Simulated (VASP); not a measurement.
# B2O3 (I4_132) in VASP: further runs, part 2 of 2

VASP 6.6.1.

## Step 3: Relaxation of cell and atoms, PBE

Contents of INCAR:

```
SYSTEM = B2O3
PREC = Accurate ; ENCUT = 600
EDIFF = 1E-7 ; ISMEAR = 0
SIGMA = 0.02 ; LREAL = .False.
LASPH = .True. ; NELM = 100
ALGO = Normal ; ISIF = 3
LWAVE = .False. ; LCHARG = .False.
GGA = PE ; IBRION = 2
NSW = 100 ; EDIFFG = -0.01
```

Contents of KPOINTS:

```
Automatic mesh
0
Gamma
  4 4 4
  0 0 0
```

Contents of POSCAR:

```
B2O3
1.0
   -3.8359103457      3.8359103457      3.8359103457
    3.8359103457     -3.8359103457      3.8359103457
    3.8359103457      3.8359103457     -3.8359103457
B O
4 6
Direct
    0.7500000000      0.7500000000      0.7500000000
    0.5000000000      0.0000000000      0.7500000000
    0.0000000000      0.7500000000      0.5000000000
    0.7500000000      0.5000000000      0.0000000000
    0.6250000000      0.8750000000      0.7500000000
    0.8750000000      0.7500000000      0.6250000000
    0.7500000000      0.6250000000      0.8750000000
    0.2500000000      0.8750000000      0.6250000000
    0.6250000000      0.2500000000      0.8750000000
    0.8750000000      0.6250000000      0.2500000000
```

Potentials or basis: VASP PAW PBE potentials, release 64 (B, O).

Launch:

```console
$ cat potpaw_PBE.64/B/POTCAR potpaw_PBE.64/O/POTCAR > POTCAR
$ mpirun -np 1 vasp_std > vasp.out
```

OUTCAR:

```text
SYSTEM = B2O3
   PREC = Accurate
   ENCUT = 600
   EDIFF = 1E-7
   ISMEAR = 0
   LREAL = .False.
   LASPH = .True.
   NELM = 100
   ISIF = 3
   GGA = PE
   IBRION = 2
   NSW = 100
   EDIFFG = -0.01

 ion  position               nearest neighbor table
   1  0.750  0.750  0.750-   5 1.36   6 1.36   7 1.36
   2  0.500  0.000  0.750-   8 1.36   9 1.36   5 1.36
   3  0.000  0.750  0.500-   8 1.36   6 1.36  10 1.36
   4  0.750  0.500  0.000-   9 1.36   7 1.36  10 1.36
   5  0.625  0.875  0.750-   1 1.36   2 1.36
   6  0.875  0.750  0.625-   1 1.36   3 1.36
   7  0.750  0.625  0.875-   1 1.36   4 1.36
   8  0.250  0.875  0.625-   2 1.36   3 1.36
   9  0.625  0.250  0.875-   2 1.36   4 1.36
  10  0.875  0.625  0.250-   3 1.36   4 1.36

  LATTYP: Found a body centered cubic cell.
 ALAT       =     7.6718206914

  Lattice vectors:

 A1 = (  -3.8359103457,   3.8359103457,   3.8359103457)
 A2 = (   3.8359103457,  -3.8359103457,   3.8359103457)
 A3 = (   3.8359103457,   3.8359103457,  -3.8359103457)

Analysis of symmetry for initial positions (statically):
=====================================================================
 Subroutine PRICEL returns:
 Original cell was already a primitive cell.

 Routine SETGRP: Setting up the symmetry group for a
 body centered cubic supercell.

 Subroutine GETGRP returns: Found 24 space group operations
 (whereof  3 operations were pure point group operations)
 out of a pool of 48 trial point group operations.

The static configuration has the point symmetry C_3 .
 The point group associated with its full space group is O   .

Analysis of symmetry for dynamics (positions and initial velocities):
=====================================================================
 Subroutine PRICEL returns:
 Original cell was already a primitive cell.

 Routine SETGRP: Setting up the symmetry group for a
 body centered cubic supercell.

 Subroutine GETGRP returns: Found 24 space group operations
 (whereof  3 operations were pure point group operations)
 out of a pool of 48 trial point group operations.

The dynamic configuration has the point symmetry C_3 .
 The point group associated with its full space group is O   .

 Subroutine INISYM returns: Found 24 space group operations
 (whereof  3 operations are pure point group operations),
 and found     1 'primitive' translations

----------------------------------------------------------------------------------------

                                     Primitive cell

  volume of cell :     225.7695

  direct lattice vectors                    reciprocal lattice vectors
    -3.835910346  3.835910346  3.835910346     0.000000000  0.130347155  0.130347155
     3.835910346 -3.835910346  3.835910346     0.130347155  0.000000000  0.130347155
     3.835910346  3.835910346 -3.835910346     0.130347155  0.130347155  0.000000000

  length of vectors
     6.643991612  6.643991612  6.643991612     0.184338714  0.184338714  0.184338714

  position of ions in fractional coordinates (direct lattice)
     0.750000000  0.750000000  0.750000000
     0.500000000  0.000000000  0.750000000
     0.000000000  0.750000000  0.500000000
     0.750000000  0.500000000  0.000000000
     0.625000000  0.875000000  0.750000000
     0.875000000  0.750000000  0.625000000
     0.750000000  0.625000000  0.875000000
     0.250000000  0.875000000  0.625000000
     0.625000000  0.250000000  0.875000000
     0.875000000  0.625000000  0.250000000

[... 27 lines left out ...]

  Length of vectors
     0.046084679  0.046084679  0.046084679

  Shift w.r.t. Gamma in fractional coordinates (k-lattice)
     0.000000000  0.000000000  0.000000000

 Subroutine IBZKPT returns following result:
 ===========================================

 Found      8 irreducible k-points:

 Following reciprocal coordinates:
            Coordinates               Weight
  0.000000  0.000000  0.000000      1.000000
  0.250000  0.000000  0.000000     12.000000
  0.500000  0.000000  0.000000      6.000000
  0.250000  0.250000  0.000000     24.000000
  0.250000  0.250000  0.250000      2.000000
 -0.250000  0.250000  0.250000      6.000000
  0.500000  0.500000  0.250000     12.000000
  0.500000  0.500000  0.500000      1.000000
   k-points           NKPTS =      8   k-points in BZ     NKDIM =      8   number of bands    NBANDS=     30
   number of dos      NEDOS =    301   number of ions     NIONS =     10
   total plane-waves  NPLWV = 157464
   dimension x,y,z NGX =    54 NGY =   54 NGZ =   54
   dimension x,y,z NGXF=   108 NGYF=  108 NGZF=  108
   ions per type =               4   6
   NGX,Y,Z   is equivalent  to a cutoff of  13.51, 13.51, 13.51 a.u.
   NGXF,Y,Z  is equivalent  to a cutoff of  27.02, 27.02, 27.02 a.u.
 SYSTEM =  B2O3
   PREC   = accura    normal or accurate (medium, high low for compatibility)
   ISTART =      0    job   : 0-new  1-cont  2-samecut
   ICHARG =      2    charge: 1-file 2-atom 10-const
   ISPIN  =      1    spin polarized calculation?
   LNONCOLLINEAR =      F non collinear calculations
   LSORBIT =      F    spin-orbit coupling
   LASPH  =      T    aspherical Exc in radial PAW
   ENCUT  =  600.0 eV  44.10 Ry    6.64 a.u.  13.27 13.27 13.27*2*pi/ulx,y,z
   NELM   =    100;   NELMIN=  2; NELMDL= -5     # of ELM steps
   EDIFF  = 0.1E-06   stopping-criterion for ELM
   LREAL  =      F    real-space projection
   EDIFFG = -.1E-01   stopping-criterion for IOM
   NSW    =    100    number of steps for IOM
   IBRION =      2    ionic relax: 0-MD 1-quasi-New 2-CG
   NFREE  =      1    steps in history (QN), initial steepest desc. (CG)
   ISIF   =      3    stress and relaxation
   ISYM   =      2    0-nonsym 1-usesym 2-fastsym
   POTIM  = 0.5000    time-step for ionic-motion
   TEBEG  =    0.0;   TEEND  =   0.0 temperature during run
   PSTRESS=    0.0 pullay stress
   NELECT =      48.0000    total number of electrons
   NUPDOWN=      -1.0000    fix difference up-down
   EMIN   =  10.00;   EMAX   =-10.00  energy-range for DOS
   EFERMI =   0.00;   METHOD = LEGACY
   ISMEAR =     0;   SIGMA  =   0.02  broadening in eV -4-tet -1-fermi 0-gaus
   EFERMI_NEDOS =   21; number of points for ismear=-14 and -15
   IALGO  =     38    algorithm
   IMIX   =      4    mixing-type and parameters
     AMIX     =   0.40;   BMIX     =  1.00
     AMIX_MAG =   1.60;   BMIX_MAG =  1.00
  volume/ion in A,a.u.               =      22.58       152.36
  Fermi-wavevector in a.u.,A,eV,Ry     =   0.977088  1.846428 12.989482  0.954700
  Thomas-Fermi vector in A             =   2.107757
   LORBIT       =      0    0 simple, 1 ext, 2 COOP (PROOUT), +10 PAW based schemes
   GGA     = PE    functional components
   LHFCALC =     F    Hartree Fock is set to
   AEXX    =    0.0000 exact exchange contribution
   IVDW    =     0    specifies the selected vdW correction
   LEPSILON=     F    determine dielectric tensor
   LRPA    =     F    only Hartree local field effects (RPA)
 conjugate gradient relaxation of ions
 non-spin polarized calculation
 Gauss-broadening in eV      SIGMA  =   0.02
  energy-cutoff  :      600.00
  volume of cell :      225.77
 maximum number of plane-waves:      7635
 NGX is ok and might be reduce to    54
   NGX = 27   NGY = 27   NGZ = 27

--------------------------------------- Ionic step        1  -------------------------------------------

 number of electron      47.9999993 magnetization

 Free energy of the ion-electron system (eV)
  ---------------------------------------------------
  ext. energy  EPLUGINS =         0.00000000
  ---------------------------------------------------
  free energy    TOTEN  =       -79.73903882 eV

  energy without entropy =      -79.73903882  energy(sigma->0) =      -79.73903882

------------------------ aborting loop because EDIFF is reached ----------------------------------------

  FORCE on cell =-STRESS in cart. coord.  units (eV):
  Direction    XX          YY          ZZ          XY          YZ          ZX
  --------------------------------------------------------------------------------------
  -------------------------------------------------------------------------------------
  Total       -0.1553552     -0.1553552     -0.1553552     -0.0000000      0.0000000      0.0000000
  in kB       -1.1024808     -1.1024808     -1.1024808     -0.0000000      0.0000000      0.0000000
  external PRESSURE =      -1.1024808 kB  Pullay stress =       0.0000000 kB
[... 75 lines left out ...]
--------------------------------------- Ionic step        3  -------------------------------------------

 number of electron      47.9999993 magnetization

 Free energy of the ion-electron system (eV)
  ---------------------------------------------------
  ext. energy  EPLUGINS =         0.00000000
  ---------------------------------------------------
  free energy    TOTEN  =       -79.73913925 eV

  energy without entropy =      -79.73913925  energy(sigma->0) =      -79.73913925

 E-fermi :  -3.8936     XC(G=0):  -5.4343

 val. band max:       -4.0587973714   @ k =   0.2500   0.2500   0.0000
 cond. band min:       1.4149350432   @ k =   0.0000   0.0000   0.0000
 fundamental gap:      5.4737324147
 Fermi energy:        -3.8935692219

 k-point     1 :       0.0000    0.0000    0.0000
  band No.  band energies     occupation
      1     -23.9002      2.00000
      2     -22.6995      2.00000
      3     -22.6995      2.00000
      4     -22.6995      2.00000
      5     -21.9275      2.00000
      6     -21.9275      2.00000
[... 290 lines left out ...]
  FREE ENERGIE OF THE ION-ELECTRON SYSTEM (eV)
  ---------------------------------------------------
  free  energy   TOTEN  =       -79.7391392475 eV

  energy  without entropy=      -79.7391392475  energy(sigma->0) =      -79.73913925

 reached required accuracy - stopping structural energy minimisation
```

Run time: 1.9 min. Hardware: 1 thread of Intel Xeon 6975P-C (Granite Rapids), shared host; peak memory 0.42 GiB.

Results:

```
Free energy                            : -79.7391 eV
Relaxed volume                         : 22.55 Å³/atom
Relaxed cell                           : a = 6.641 Å, b = 6.641 Å, c = 6.641 Å, α = 109.47°, β = 109.47°, γ = 109.47°
Space group after relaxing (to 0.05 Å) : I4_132 (No. 214)
Energy gained by relaxing              : 0.0 meV/atom
Ionic steps                            : 3
Pressure after relaxing                : 0.0 GPa
Band gap on the k mesh                 : 5.47 eV, indirect (least direct gap 5.78 eV)
```

Step by step:
```tsv
step	energy change (eV)	largest force (eV/Å)	pressure (GPa)	volume (Å³)
1	0.0000	0.0000	-0.11	225.77
2	0.0000	0.0000	0.09	225.26
3	-0.0001	0.0000	0.00	225.48
```

Final structure:
```
B O
1.0
    -3.83427    3.83427    3.83427
     3.83427   -3.83427    3.83427
     3.83427    3.83427   -3.83427
B O
4 6
Direct
  0.75000 0.75000 0.75000
  0.50000 0.00000 0.75000
  0.00000 0.75000 0.50000
  0.75000 0.50000 0.00000
  0.62500 0.87500 0.75000
  0.87500 0.75000 0.62500
  0.75000 0.62500 0.87500
  0.25000 0.87500 0.62500
  0.62500 0.25000 0.87500
  0.87500 0.62500 0.25000
```

Levels at points of the mesh, in eV from the valence-band top:
| k point | band 20 | band 21 | band 22 | band 23 | band 24 | band 25 | band 26 | band 27 | band 28 | band 29 |
| --- | --- | --- | --- | --- | --- | --- | --- | --- | --- | --- |
| (0.00, 0.00, 0.00) | -1.52 | -1.52 | -0.31 | -0.31 | -0.31 | 5.47 | 7.80 | 8.19 | 8.19 | 8.19 |
| (0.50, 0.00, 0.00) | -1.24 | -1.19 | -0.44 | -0.35 | 0.00 | 6.88 | 6.97 | 7.26 | 7.44 | 8.06 |
| (0.50, 0.50, 0.50) | -1.09 | -1.09 | -0.01 | -0.01 | -0.01 | 6.90 | 6.90 | 6.90 | 8.61 | 8.61 |

A k mesh can miss the band edges.

## Step 4: Single point, PBE (the structure that the rattled cell fell into)

Contents of INCAR:

```
SYSTEM = B2O3
ALGO = Fast
EDIFF = 1E-7
ENCUT = 520
GGA = PE
ISIF = 2
ISMEAR = 0
LASPH = .TRUE.
LCHARG = .TRUE.
LELF = .TRUE.
LREAL = .FALSE.
LVHAR = .TRUE.
LWAVE = .FALSE.
NBANDS = 35
NELM = 100
PREC = Accurate
SIGMA = 0.1
```

Contents of KPOINTS:

```
k-points
0
G
  4 4 4
  0 0 0
```

Contents of POSCAR:

```
B2O3
1.0
    4.0668615067     -4.0817463346      0.0000000000
    4.0668615067      4.0817463346      0.0000000000
   -2.5577363840      0.0000000000      4.7847556432
B O
4 6
Direct
    0.7009434087      0.9540197842      0.4350700937
    0.0459802158      0.2990565913      0.5649299063
    0.7482037662      0.4970916787      0.2521424394
    0.5029083213      0.2517962338      0.7478575606
    0.9361356736      0.0638643264      0.5000000000
    0.6348453770      0.7071984861      0.2724582882
    0.5192043588      0.0812010665      0.5100214960
    0.9187989335      0.4807956412      0.4899785040
    0.2928015139      0.3651546230      0.7275417118
    0.6944724943      0.3055275057      0.0000000000
```

Launch:

```console
$ cat potpaw_PBE.64/B/POTCAR potpaw_PBE.64/O/POTCAR > POTCAR
$ mpirun -np 1 vasp_std > vasp.out
```

Wall time 1.8 min (1 thread of Intel Xeon 6975P-C (Granite Rapids), shared host); peak memory 0.33 GiB.

The run converged. Its results:

```yaml
Free_energy: -80.3427 eV
Pressure: -0.2 GPa
Largest_force: 0.296 eV/Å
Band_gap_on_the_k_mesh: 5.96 eV, indirect (least direct gap 6.11 eV)
```

Forces in eV/Å, atoms in the order of the input:
```
B   -0.037 -0.087 -0.130
B    0.037 -0.087  0.130
B    0.082  0.185  0.215
B   -0.082  0.185 -0.215
O    0.000  0.004  0.000
O    0.086  0.057  0.027
O    0.010 -0.088  0.076
O   -0.010 -0.088 -0.076
O   -0.086  0.057 -0.027
O    0.000 -0.138  0.000
```

Stress tensor (GPa, compression positive):
```
-0.60  0.00  0.01
 0.00  0.34  0.00
 0.01  0.00 -0.22
```

Levels at points of the mesh, in eV from the valence-band top:
| k point | band 22 | band 23 | band 24 | band 25 | band 26 | band 27 |
| --- | --- | --- | --- | --- | --- | --- |
| (0.00, 0.00, 0.00) | -0.61 | -0.49 | -0.15 | 5.96 | 6.98 | 7.53 |
| (0.50, 0.00, 0.00) | -0.71 | -0.38 | -0.11 | 6.68 | 7.25 | 7.42 |
| (0.50, 0.50, 0.00) | -0.41 | -0.32 | -0.16 | 6.27 | 7.76 | 8.31 |
| (0.00, 0.00, 0.50) | -0.68 | -0.17 | 0.00 | 6.59 | 7.11 | 7.87 |
| (0.50, 0.00, 0.50) | -0.46 | -0.36 | -0.16 | 6.67 | 7.27 | 8.07 |
| (0.50, 0.50, 0.50) | -0.57 | -0.44 | -0.11 | 6.87 | 7.36 | 8.11 |

A k mesh can miss the band edges.

## Step 5: The runs side by side

| task | cell | cutoff (eV) | smearing | gap on the mesh (eV) | pressure (GPa) |
| --- | --- | --- | --- | --- | --- |
| single point | I4_132, 22.59 Å³/atom | 520 | gaussian 0.02 eV | 5.47 | 0.0 |
| relaxation of cell and atoms | relaxed | 600 | gaussian 0.02 eV | 5.47 | 0.0 |
| single point | the structure that the rattled cell fell into | 520 | gaussian 0.1 eV | 5.96 | -0.2 |

Alike in all rows: level PBE; potentials or basis VASP PAW PBE potentials, release 64 (B, O); no spin polarisation; k mesh 4 × 4 × 4.

Total energies depend on the potentials used, so only differences within one code and one set of settings carry meaning.
